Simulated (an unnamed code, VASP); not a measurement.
# Cross-check of GeCl2 between VASP and the unnamed code, part 2 of 2

One calculation is typed for both programs; each brings its own data sets. How far apart do they land? The cell is taken from a series of runs on this material, whose earlier steps may have relaxed, scaled, displaced or heated it; both programs get it as it stands.

VASP 6.6.1 and the unnamed code.

So far: Starting point; the unnamed code: zone-centre phonons, PBE.

### Step 3. VASP: zone-centre phonons, PBE

Level of this step: PBE; plane waves and PAW (Ge_d, Cl) (VASP).

The same cell, functional and mesh now go to VASP, with its own data sets.

Lines of VASP's logs that name or quote its potential files are left out.

Contents of INCAR:

```
SYSTEM = GeCl2
PREC = Accurate
ENCUT = 500
EDIFF = 1E-08
NELM = 120
ISMEAR = 0
SIGMA = 0.01
LREAL = .FALSE.
ALGO = Normal
GGA = PE
NBANDS = 20
LORBIT = 11
LWAVE = .FALSE.
LCHARG = .FALSE.
ISIF = 2
IBRION = 8
LASPH = .TRUE.
GGA_COMPAT = .FALSE.
EFERMI = MIDGAP
NELMDL = -8
KPAR = 2
```

Contents of POSCAR:

```
GeCl2
1.0
    3.9388706285      0.0000000000      0.0000000000
   -1.9694353142      3.4111620265      0.0000000000
    0.0000000000      0.0000000000     29.2000000000
Ge Cl
1 2
Direct
    0.0000000000      0.0000000000      0.3424657534
    0.3333333333      0.6666666667      0.3928477718
    0.6666666667      0.3333333333      0.2920837351
```

Contents of KPOINTS:

```
Automatic mesh
0
Gamma
9 9 1
0 0 0
```

PAW data sets: Ge_d and Cl (PBE family, release 64).

On the command line:

```bash
> mpirun -np 2 vasp_std
```

Numbers of over 12 decimals in the logs are rounded to 6 here.

Log:

```text
[banner, memory and clock lines left out]
running    2 mpi-ranks, on    1 nodes
 distrk:  each k-point on    1 cores,    2 groups
 distr:  one band on    1 cores,    1 groups

 POSCAR found type information on POSCAR GeCl
 POSCAR found :  2 types and       3 ions
 LDA part: xc-table for (Slater+PW92), standard interpolation
 POSCAR, INCAR and KPOINTS ok, starting setup
 FFT: planning ... GRIDC
 FFT: planning ... GRID_SOFT
 FFT: planning ... GRID
 WAVECAR not read
 entering main loop
       N       E                     dE             d eps       ncg     rms          rms(c)
DAV:   1     0.221665521403E+03    0.22167E+03   -0.11355E+04   560   0.116E+03
DAV:   2     0.282754358146E+02   -0.19339E+03   -0.18586E+03   676   0.234E+02
DAV:   3    -0.923330768466E+01   -0.37509E+02   -0.36820E+02   608   0.117E+02
DAV:   4    -0.108642534432E+02   -0.16309E+01   -0.16231E+01   612   0.335E+01
DAV:   5    -0.109164029687E+02   -0.52150E-01   -0.52144E-01   676   0.596E+00
DAV:   6    -0.109170620636E+02   -0.65909E-03   -0.65908E-03   736   0.602E-01
DAV:   7    -0.109170868021E+02   -0.24738E-04   -0.24738E-04   692   0.941E-02
DAV:   8    -0.109170883453E+02   -0.15432E-05   -0.15430E-05   744   0.209E-02    0.531E+00
DAV:   9    -0.104767463726E+02    0.44034E+00   -0.13238E+00   636   0.708E+00    0.329E+00
DAV:  10    -0.104777378166E+02   -0.99144E-03   -0.26045E-01   632   0.252E+00    0.151E+00
DAV:  11    -0.104808112859E+02   -0.30735E-02   -0.46939E-02   608   0.198E+00    0.221E-01
DAV:  12    -0.104799991735E+02    0.81211E-03   -0.54530E-03   672   0.628E-01    0.115E-01
DAV:  13    -0.104803835021E+02   -0.38433E-03   -0.49025E-04   556   0.134E-01    0.594E-02
DAV:  14    -0.104807296509E+02   -0.34615E-03   -0.15757E-04   564   0.885E-02    0.177E-02
[...]
DAV:  22    -0.104811226768E+02   -0.87931E-06   -0.60769E-08   464   0.991E-04    0.203E-04
DAV:  23    -0.104811228516E+02   -0.17488E-06   -0.13216E-08   512   0.532E-04    0.283E-04
DAV:  24    -0.104811231845E+02   -0.33288E-06   -0.88592E-09   436   0.534E-04    0.687E-05
DAV:  25    -0.104811233354E+02   -0.15089E-06   -0.80394E-10   456   0.192E-04    0.753E-05
DAV:  26    -0.104811234883E+02   -0.15293E-06   -0.58206E-10   404   0.223E-04    0.334E-05
DAV:  27    -0.104811235297E+02   -0.41385E-07    0.65961E-10   416   0.884E-05    0.239E-05
DAV:  28    -0.104811235467E+02   -0.16935E-07    0.74724E-10   372   0.605E-05    0.587E-06
DAV:  29    -0.104811235533E+02   -0.66339E-08    0.78312E-10   324   0.434E-05
   1 F= -.10481124E+02 E0= -.10481124E+02  d E =0.000000E+00
 Linear response reoptimize wavefunctions to high precision
DAV:   1    -0.104811235564E+02   -0.30959E-08    0.81403E-10   392   0.349E-05
DAV:   2    -0.104811235563E+02    0.94587E-10    0.81031E-10   356   0.218E-05
 Linear response DOF=           4
 Linear response progress:
  Degree of freedom:   1/  4
       N       E                     dE             d eps       ncg     rms          rms(c)
RMM:   1    -0.187964642394E+00   -0.18796E+00    0.32589E+00  1152   0.353E+01
RMM:   2    -0.192878806451E+00   -0.49142E-02   -0.10663E-02  1899   0.717E-01    0.828E-02
RMM:   3    -0.192653653758E+00    0.22515E-03   -0.92792E-04  2005   0.236E-01    0.465E-02
RMM:   4    -0.192275513117E+00    0.37814E-03   -0.18002E-04  2070   0.118E-01    0.998E-03
RMM:   5    -0.192275406170E+00    0.10695E-06   -0.29733E-05  2203   0.465E-02    0.336E-03
RMM:   6    -0.192294475956E+00   -0.19070E-04   -0.54160E-06  2175   0.197E-02    0.696E-04
RMM:   7    -0.192298759168E+00   -0.42832E-05   -0.18519E-06  2231   0.931E-03    0.484E-04
RMM:   8    -0.192300129498E+00   -0.13703E-05    0.73093E-07  2184   0.466E-03    0.163E-04
RMM:   9    -0.192301915092E+00   -0.17856E-05    0.12575E-06  2270   0.248E-03    0.100E-04
RMM:  10    -0.192302697297E+00   -0.78220E-06    0.10414E-06  2297   0.126E-03    0.793E-05
RMM:  11    -0.192303497876E+00   -0.80058E-06    0.68555E-07  2316   0.754E-04    0.118E-05
RMM:  12    -0.192303294890E+00    0.20299E-06    0.49974E-07  2190   0.472E-04    0.390E-05
RMM:  13    -0.192303375918E+00   -0.81029E-07    0.29805E-07  2376   0.307E-04    0.410E-05
RMM:  14    -0.192303373240E+00    0.26777E-08    0.20925E-07  2288   0.211E-04    0.487E-05
RMM:  15    -0.192303807083E+00   -0.43384E-06    0.18420E-07  2173   0.172E-04    0.263E-06
RMM:  16    -0.192303863272E+00   -0.56190E-07    0.14124E-07  2403   0.112E-04    0.415E-06
RMM:  17    -0.192303865686E+00   -0.24135E-08    0.93703E-08  2230   0.766E-05    0.270E-06
 first order change of Fermi-energy   0.14112E-04
 force on displaced ion       1 direction 1 :   0.091   0.000   0.000
 Linear response progress:
  Degree of freedom:   2/  4
       N       E                     dE             d eps       ncg     rms          rms(c)
RMM:   1    -0.206940187137E+00   -0.20694E+00    0.35375E+00   577   0.379E+01
RMM:   2    -0.211168207126E+00   -0.42280E-02   -0.11265E-02   913   0.709E-01    0.142E-01
RMM:   3    -0.210295635929E+00    0.87257E-03   -0.15502E-03   992   0.263E-01    0.108E-01
RMM:   4    -0.210182040510E+00    0.11360E-03   -0.20848E-04   987   0.105E-01    0.652E-02
RMM:   5    -0.210132003336E+00    0.50037E-04   -0.12719E-04   976   0.686E-02    0.172E-02
RMM:   6    -0.210198359292E+00   -0.66356E-04   -0.98151E-06  1044   0.232E-02    0.512E-03
RMM:   7    -0.210221799049E+00   -0.23440E-04   -0.27525E-06  1008   0.786E-03    0.137E-03
RMM:   8    -0.210225511299E+00   -0.37122E-05   -0.74298E-07  1019   0.440E-03    0.538E-04
RMM:   9    -0.210230767420E+00   -0.52561E-05   -0.10963E-06  1000   0.246E-03    0.304E-04
RMM:  10    -0.210231496647E+00   -0.72923E-06   -0.19929E-07  1063   0.107E-03    0.180E-04
RMM:  11    -0.210231781788E+00   -0.28514E-06   -0.39023E-07  1022   0.738E-04    0.919E-05
RMM:  12    -0.210231253888E+00    0.52790E-06    0.33719E-07  1035   0.319E-04    0.474E-05
RMM:  13    -0.210230832809E+00    0.42108E-06    0.14326E-06  1033   0.373E-04    0.322E-05
RMM:  14    -0.210230876917E+00   -0.44108E-07    0.11841E-06  1071   0.964E-05    0.225E-05
RMM:  15    -0.210231102587E+00   -0.22567E-06   -0.12402E-07  1037   0.172E-04    0.191E-05
RMM:  16    -0.210231158315E+00   -0.55728E-07   -0.20637E-07  1050   0.841E-05    0.111E-05
RMM:  17    -0.210231125018E+00    0.33297E-07   -0.12775E-07  1025   0.744E-05    0.969E-06
RMM:  18    -0.210231122308E+00    0.27107E-08   -0.11674E-07  1058   0.351E-05    0.678E-06
RMM:  19    -0.210231133547E+00   -0.11240E-07   -0.33840E-08  1009   0.337E-05    0.160E-06
RMM:  20    -0.210231136952E+00   -0.34044E-08   -0.11067E-08  1058   0.167E-05    0.880E-07
 first order change of Fermi-energy  -0.81886E-03
 force on displaced ion       1 direction 3 :   0.000  -0.000  -7.780
 Linear response progress:
  Degree of freedom:   3/  4
       N       E                     dE             d eps       ncg     rms          rms(c)
RMM:   1    -0.188413190587E+00   -0.18841E+00    0.21766E-02  3760   0.223E+00
RMM:   2    -0.188081493359E+00    0.33170E-03   -0.92733E-03  3166   0.550E-01    0.831E-02
RMM:   3    -0.188569937434E+00   -0.48844E-03   -0.33276E-04  3165   0.115E-01    0.371E-02
RMM:   4    -0.188903534395E+00   -0.33360E-03   -0.36068E-05  3264   0.349E-02    0.107E-02
RMM:   5    -0.189005619146E+00   -0.10208E-03   -0.39539E-06  3434   0.128E-02    0.441E-03
RMM:   6    -0.188981170714E+00    0.24448E-04   -0.83219E-07  3369   0.484E-03    0.145E-03
RMM:   7    -0.188992232347E+00   -0.11062E-04    0.69096E-07  3314   0.141E-03    0.870E-04
RMM:   8    -0.188994842096E+00   -0.26097E-05    0.52727E-07  3460   0.659E-04    0.122E-04
RMM:   9    -0.188993719803E+00    0.11223E-05    0.10807E-06  3467   0.185E-04    0.430E-05
RMM:  10    -0.188992978748E+00    0.74106E-06   -0.45605E-07  3387   0.120E-04    0.182E-05
RMM:  11    -0.188993166681E+00   -0.18793E-06   -0.72014E-07  3558   0.599E-05    0.127E-05
RMM:  12    -0.188993244305E+00   -0.77624E-07    0.65530E-08  3527   0.440E-05    0.173E-06
RMM:  13    -0.188993248682E+00   -0.43776E-08    0.11734E-07  3254   0.382E-05    0.633E-07
RMM:  14    -0.188993249837E+00   -0.11543E-08    0.20477E-08  2647   0.369E-05    0.241E-07
 first order change of Fermi-energy   0.25228E-04
 force on displaced ion       2 direction 1 :  -1.415   0.000   0.001
 Linear response progress:
  Degree of freedom:   4/  4
       N       E                     dE             d eps       ncg     rms          rms(c)
RMM:   1    -0.231712239115E+00   -0.23171E+00    0.10301E-02  1100   0.223E+00
RMM:   2    -0.230890013440E+00    0.82223E-03   -0.99811E-03   943   0.536E-01    0.126E-01
RMM:   3    -0.231008078577E+00   -0.11807E-03   -0.45755E-04   897   0.137E-01    0.621E-02
RMM:   4    -0.231075698260E+00   -0.67620E-04   -0.47965E-05   986   0.378E-02    0.268E-02
RMM:   5    -0.231096775720E+00   -0.21077E-04   -0.17181E-05   931   0.214E-02    0.958E-03
RMM:   6    -0.231039184774E+00    0.57591E-04   -0.20680E-06   982   0.888E-03    0.325E-03
RMM:   7    -0.231023053341E+00    0.16131E-04   -0.16987E-07   982   0.289E-03    0.922E-04
RMM:   8    -0.231022838315E+00    0.21503E-06   -0.22787E-07  1016   0.178E-03    0.465E-04
RMM:   9    -0.231016787752E+00    0.60506E-05   -0.16575E-07   924   0.120E-03    0.253E-04
RMM:  10    -0.231012165369E+00    0.46224E-05   -0.17688E-07  1033   0.822E-04    0.108E-04
RMM:  11    -0.231010977676E+00    0.11877E-05   -0.37838E-07  1002   0.539E-04    0.651E-05
RMM:  12    -0.231010730913E+00    0.24676E-06    0.25963E-07  1034   0.403E-04    0.328E-05
RMM:  13    -0.231010522611E+00    0.20830E-06    0.11756E-06  1004   0.206E-04    0.183E-05
RMM:  14    -0.231010486721E+00    0.35890E-07    0.27814E-07  1042   0.161E-04    0.115E-05
RMM:  15    -0.231010417394E+00    0.69326E-07    0.53313E-07  1029   0.134E-04    0.585E-06
RMM:  16    -0.231010384207E+00    0.33187E-07    0.22437E-07  1051   0.875E-05    0.357E-06
RMM:  17    -0.231010357273E+00    0.26933E-07    0.96990E-09  1042   0.725E-05    0.170E-06
RMM:  18    -0.231010354491E+00    0.27823E-08    0.62615E-08  1000   0.610E-05    0.122E-06
 first order change of Fermi-energy  -0.83330E+00
 force on displaced ion       2 direction 3 :  -0.000  -0.000  -4.312
 Linear response finished
```

Hardware: 2 MPI ranks of AMD EPYC 7R43 (Zen 3), shared host.

Parts of OUTCAR (step 3):

```text
ion  position               nearest neighbor table
   1  0.000  0.000  0.342-   3 2.71   3 2.71   3 2.71   2 2.71   2 2.71   2 2.71
   2  0.333  0.667  0.393-   1 2.71   1 2.71   1 2.71
   3  0.667  0.333  0.292-   1 2.71   1 2.71   1 2.71

  LATTYP: Found a hexagonal cell.
 ALAT       =     3.9388706285
 C/A-ratio  =     7.4132924775

 Subroutine GETGRP returns: Found 12 space group operations
 (whereof  6 operations were pure point group operations)

The static configuration has the point symmetry C_3v.
 The point group associated with its full space group is D_3d.

 Found     12 irreducible k-points:

   k-points           NKPTS =     12   k-points in BZ     NKDIM =     12   number of bands    NBANDS=     20

   dimension x,y,z NGX =    30 NGY =   30 NGZ =  216
   dimension x,y,z NGXF=    60 NGYF=   60 NGZF=  432

   ENCUT  =  500.0 eV  36.75 Ry    6.06 a.u.   7.18  7.18 53.24*2*pi/ulx,y,z

   NELECT =      28.0000    total number of electrons

 k-points in reciprocal lattice and weights: Automatic mesh
   0.00000000  0.00000000  0.00000000       0.012
   0.11111111 -0.00000000  0.00000000       0.074
   0.22222222  0.00000000  0.00000000       0.074
   0.33333333  0.00000000  0.00000000       0.074
   0.44444444  0.00000000  0.00000000       0.074
   0.11111111  0.11111111  0.00000000       0.074
   0.22222222  0.11111111  0.00000000       0.148
   0.33333333  0.11111111  0.00000000       0.148
   0.44444444  0.11111111  0.00000000       0.074
   0.22222222  0.22222222  0.00000000       0.074
   0.33333333  0.22222222  0.00000000       0.148
   0.33333333  0.33333333  0.00000000       0.025

 average (electrostatic) potential at core
       1 -83.9907       2 -99.8628       3 -99.8628

  Total       -0.0443863     -0.0443863     -0.0416116     -0.0000000      0.0000000     -0.0000000
  in kB       -0.1812604     -0.1812604     -0.1699292     -0.0000000      0.0000000     -0.0000000
  external PRESSURE =      -0.1774834 kB  Pullay stress =       0.0000000 kB

  energy-cutoff  :      500.00
  volume of cell :      392.33
      direct lattice vectors                 reciprocal lattice vectors
     3.938870629  0.000000000  0.000000000     0.253879879  0.146577617  0.000000000
    -1.969435314  3.411162026  0.000000000     0.000000000  0.293155233  0.000000000
     0.000000000  0.000000000 29.200000000     0.000000000  0.000000000  0.034246575

 POSITION                                       TOTAL-FORCE (eV/Angst)
 -----------------------------------------------------------------------------------
      0.00000      0.00000     10.00000         0.000000      0.000000     -0.000000
     -0.00000      2.27411     11.47115        -0.000000     -0.000000      0.000779
      1.96944      1.13705      8.52885         0.000000     -0.000000     -0.000779
 -----------------------------------------------------------------------------------
    total drift:                               -0.000000     -0.000000      0.000065

 Eigenvectors and eigenvalues of the dynamical matrix
 ----------------------------------------------------

   1 f  =    7.313625 THz    45.952862 2PiTHz  243.956276 cm-1    30.246710 meV
             X         Y         Z           dx          dy          dz
      0.000000  0.000000 10.000000    -0.000000    0.000000   -0.699684
     -0.000000  2.274108 11.471155     0.000000    0.000000    0.505194
      1.969435  1.137054  8.528845    -0.000000   -0.000000    0.505194

   2 f  =    5.670240 THz    35.627166 2PiTHz  189.138836 cm-1    23.450216 meV
             X         Y         Z           dx          dy          dz
      0.000000  0.000000 10.000000    -0.000000   -0.000000   -0.000000
     -0.000000  2.274108 11.471155     0.000000    0.000000    0.707107
      1.969435  1.137054  8.528845    -0.000000   -0.000000   -0.707107

   3 f  =    4.457038 THz    28.004396 2PiTHz  148.670788 cm-1    18.432820 meV
             X         Y         Z           dx          dy          dz
      0.000000  0.000000 10.000000     0.000000    0.000000    0.000000
     -0.000000  2.274108 11.471155     0.506845    0.493060   -0.000000
      1.969435  1.137054  8.528845    -0.506845   -0.493060    0.000000

   4 f  =    4.457038 THz    28.004396 2PiTHz  148.670788 cm-1    18.432820 meV
             X         Y         Z           dx          dy          dz
      0.000000  0.000000 10.000000     0.000000    0.000000   -0.000000
     -0.000000  2.274108 11.471155     0.493060   -0.506845    0.000000
      1.969435  1.137054  8.528845    -0.493060    0.506845   -0.000000

   5 f  =    0.025410 THz     0.159654 2PiTHz    0.847575 cm-1     0.105086 meV
             X         Y         Z           dx          dy          dz
      0.000000  0.000000 10.000000     0.589486    0.435465   -0.000000
     -0.000000  2.274108 11.471155     0.386949    0.285847   -0.000000
      1.969435  1.137054  8.528845     0.386949    0.285847   -0.000000

   6 f  =    0.025410 THz     0.159654 2PiTHz    0.847575 cm-1     0.105086 meV
             X         Y         Z           dx          dy          dz
      0.000000  0.000000 10.000000    -0.435465    0.589486   -0.000000
     -0.000000  2.274108 11.471155    -0.285847    0.386949   -0.000000
      1.969435  1.137054  8.528845    -0.285847    0.386949   -0.000000

   7 f/i=    0.032960 THz     0.207096 2PiTHz    1.099440 cm-1     0.136313 meV
             X         Y         Z           dx          dy          dz
      0.000000  0.000000 10.000000    -0.000000   -0.000000   -0.714453
     -0.000000  2.274108 11.471155    -0.000000   -0.000000   -0.494751
      1.969435  1.137054  8.528845    -0.000000   -0.000000   -0.494751

   8 f/i=    0.813601 THz     5.112007 2PiTHz   27.138812 cm-1     3.364782 meV
             X         Y         Z           dx          dy          dz
      0.000000  0.000000 10.000000    -0.474438    0.487633   -0.000000
     -0.000000  2.274108 11.471155     0.361384   -0.371434   -0.000000
      1.969435  1.137054  8.528845     0.361384   -0.371434   -0.000000

   9 f/i=    0.813601 THz     5.112007 2PiTHz   27.138812 cm-1     3.364782 meV
             X         Y         Z           dx          dy          dz
      0.000000  0.000000 10.000000     0.487633    0.474438   -0.000000
     -0.000000  2.274108 11.471155    -0.371434   -0.361384   -0.000000
      1.969435  1.137054  8.528845    -0.371434   -0.361384   -0.000000

 ELASTIC MODULI CONTR FROM IONIC RELAXATION (kBar)
 Direction    XX          YY          ZZ          XY          YZ          ZX
 --------------------------------------------------------------------------------
 XX         -52.2176    -32.2404    -58.8260     -0.0000     24.0677      0.0000
 YY         -32.2404    -52.2176    -58.8260     -0.0000    -24.0677     -0.0000
 ZZ         -58.8260    -58.8260    -81.9460     -0.0000     -0.0000      0.0000
 XY          -0.0000     -0.0000     -0.0000     -9.9886     -0.0000     21.5543
 YZ          24.0677    -24.0677     -0.0000     -0.0000    -57.9915     -0.0000
 ZX           0.0000     -0.0000      0.0000     21.5543     -0.0000    -46.5119
 --------------------------------------------------------------------------------
```

### Step 4. Side by side

Known differences besides the potentials themselves: fixed occupations in the unnamed code, narrow Gaussian smearing in VASP; the unnamed code cuts the interaction across the vacuum, VASP repeats the sheet without a dipole correction; VASP's run holds the zone centre alone; the cutoff is 420 eV in the unnamed code and 500 eV in VASP. Total energies have different zeros and are not compared.

Compared:

```csv
quantity,unnamed code,VASP,difference
"optical mode 1 to 2 (imaginary, printed as negative) (cm⁻¹)",-28.5,-27.1,-1.4
optical mode 3 to 4 (cm⁻¹),148.5,148.7,-0.09 %
optical mode 5 (cm⁻¹),189.1,189.1,+0.00 %
optical mode 6 (cm⁻¹),246.5,244.0,+1.05 %
```

Modes are paired by rising frequency, not by their patterns, so a pair may set unlike modes beside each other; they are those without the splitting of longitudinal modes. Where the cell holds vacuum, a pressure given here is an average over it and none of the material.

### Step 5. Outcome

```yaml
r_m_s_difference_of_the_optical_zone_centre_modes_each_program_s_sorted_by_frequency_zone_centre_phonons_pbe: 1.3 cm⁻¹
difference_in_optical_mode_6_zone_centre_phonons_pbe: +1.1 %
```

**Reading.** The r.m.s. difference of the optical zone-centre modes, each program's sorted by frequency is 1.3 cm⁻¹ (zone-centre phonons, PBE). Among the rows given in per cent, the largest difference of the zone-centre phonons, PBE pair is in optical mode 6, +1.1 %. How closely two codes agree says nothing of how well the functional describes the real material.

[Lines on the potential files, build, host, timing and source positions are cut from VASP's logs without a mark.]

[Logs are printed without paths, hosts, clocks, repeated set-up lines and the standing remarks that a program may print on its own settings, such as how far it seeks lower states.]

[Hosts, paths, dates, database ids (printed as entryN), source tags and the programs' standing remarks are cut or masked in the printed files.]

[VASP runs that did not converge can be left out without a line of their own.]
